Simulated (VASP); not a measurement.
Computed with PBEsol GGA, VASP's PBE PAW potentials (set 64) (plane waves; VASP).

Input for VASP

### POSCAR
```
PtTe2
1
    2.0234584322    -3.5047324297    -0.0000000000
    2.0234584322     3.5047324297     0.0000000000
   -0.0000000000    -0.0000000000     5.1151905067
Te Pt
2 1
Direct
  0.3333330000   0.6666670000   0.2628340777
  0.6666670000   0.3333330000   0.7371659223
  0.0035666061  -0.0035666061   0.0000000000
```

**KPOINTS**
```
K-points
0
G
  8 8 6
```

INCAR:
```
# general
SYSTEM   =  PtTe2
PREC     =  Accurate
ENCUT    =  480
LREAL    =  .False.
LASPH    =  .True.

# electronic loop
EDIFF    =  1E-7
NELM     =  100
ALGO     =  Normal
LMAXMIX  =  6

# smearing
ISMEAR   =  1
SIGMA    =  0.1

# functional
GGA      =  PS

# ions
ISIF     =  2

# output
LWAVE    =  .False.
LCHARG   =  .False.
```

POTCAR, in this order: Te Pt (PBE.64 set). Program: vasp_std.

Output

File OUTCAR:
```
 ion  position               nearest neighbor table
   1  0.333  0.667  0.263-   3 2.67   3 2.71   3 2.71   2 3.37   2 3.37   2 3.37   2 3.56   2 3.56
                             2 3.56
   2  0.667  0.333  0.737-   3 2.68   3 2.68   3 2.72   1 3.37   1 3.37   1 3.37   1 3.56   1 3.56
                             1 3.56
   3  0.004  0.996  0.000-   1 2.67   2 2.68   2 2.68   1 2.71   1 2.71   2 2.72
  LATTYP: Found a hexagonal cell.
 ALAT       =     4.0469165337
 C/A-ratio  =     1.2639723266
 Subroutine PRICEL returns:
 Original cell was already a primitive cell.
 Subroutine GETGRP returns: Found  2 space group operations
The static configuration has the point symmetry C_1h.
The dynamic configuration has the point symmetry C_1h.
 Subroutine INISYM returns: Found  2 space group operations
 Subroutine IBZKPT returns following result:
 Found    114 irreducible k-points:

 Following reciprocal coordinates:
            Coordinates               Weight
  0.000000  0.000000  0.000000      1.000000
  0.125000 -0.000000  0.000000      4.000000
 -0.125000  0.125000  0.000000      2.000000
  0.250000 -0.000000  0.000000      4.000000
 -0.250000  0.250000  0.000000      2.000000
...
```

File OSZICAR:
```
       N       E                     dE             d eps       ncg     rms          rms(c)
DAV:   1     0.101257415676E+03    0.10126E+03   -0.89889E+03  3460   0.117E+03
DAV:   2    -0.116877247413E+02   -0.11295E+03   -0.11068E+03  4450   0.210E+02
DAV:   3    -0.156788407744E+02   -0.39911E+01   -0.39569E+01  4155   0.424E+01
DAV:   4    -0.157291233850E+02   -0.50283E-01   -0.50275E-01  4543   0.518E+00
DAV:   5    -0.157298307887E+02   -0.70740E-03   -0.70739E-03  4232   0.503E-01    0.138E+01
DAV:   6    -0.154200831670E+02    0.30975E+00   -0.28255E+00  3483   0.152E+01    0.907E+00
DAV:   7    -0.152983136473E+02    0.12177E+00   -0.66573E-01  3476   0.836E+00    0.391E+00
DAV:   8    -0.152691793526E+02    0.29134E-01   -0.76600E-02  3665   0.231E+00    0.107E+00
DAV:   9    -0.152667966716E+02    0.23827E-02   -0.96852E-03  3931   0.894E-01    0.518E-01
DAV:  10    -0.152667794839E+02    0.17188E-04   -0.13071E-03  3924   0.264E-01    0.893E-02
DAV:  11    -0.152667365836E+02    0.42900E-04   -0.25869E-04  3728   0.141E-01    0.344E-02
DAV:  12    -0.152667373261E+02   -0.74245E-06   -0.15035E-05  3980   0.295E-02    0.329E-02
DAV:  13    -0.152667365852E+02    0.74091E-06   -0.18312E-06  3744   0.911E-03    0.698E-03
DAV:  14    -0.152667358921E+02    0.69306E-06   -0.26830E-06  3714   0.150E-02    0.193E-03
DAV:  15    -0.152667359349E+02   -0.42748E-07   -0.12591E-07  1913   0.265E-03
   1 F= -.15266736E+02 E0= -.15266985E+02  d E =0.747665E-03
```

**OUTCAR**
```
------------------------ aborting loop because EDIFF is reached ----------------------------------------
  FORCE on cell =-STRESS in cart. coord.  units (eV):
  Direction    XX          YY          ZZ          XY          YZ          ZX
  --------------------------------------------------------------------------------------
  Total       -0.0306482     -0.0230360     -0.0250611      0.0000000     -0.0095556      0.0000000
  in kB       -0.6768228     -0.5087185     -0.5534379      0.0000000     -0.2110227      0.0000000
  external PRESSURE =      -0.5796597 kB  Pullay stress =       0.0000000 kB
  volume of cell :       72.55
      direct lattice vectors                 reciprocal lattice vectors
     2.023458432 -3.504732430  0.000000000     0.247101691 -0.142664243  0.000000000
     2.023458432  3.504732430  0.000000000     0.247101691  0.142664243  0.000000000
     0.000000000  0.000000000  5.115190507     0.000000000  0.000000000  0.195496140
 POSITION                                       TOTAL-FORCE (eV/Angst)
 -----------------------------------------------------------------------------------
      2.02346      1.16825      1.34445         0.000000     -0.151295      0.007052
      2.02346     -1.16825      3.77074         0.000000     -0.144480     -0.006893
      2.02346      3.47973      0.00000         0.000000      0.295776     -0.000158
 -----------------------------------------------------------------------------------
    total drift:                               -0.000000     -0.000054      0.000002
  FREE ENERGIE OF THE ION-ELECTRON SYSTEM (eV)
  ---------------------------------------------------
  free  energy   TOTEN  =       -15.2667359349 eV

  energy  without entropy=      -15.2674835999  energy(sigma->0) =      -15.26698516
```
(Selected blocks of OUTCAR.)

The compound is PtTe2 in the 1T layered structure. This cell was strained or had an atom moved on purpose.
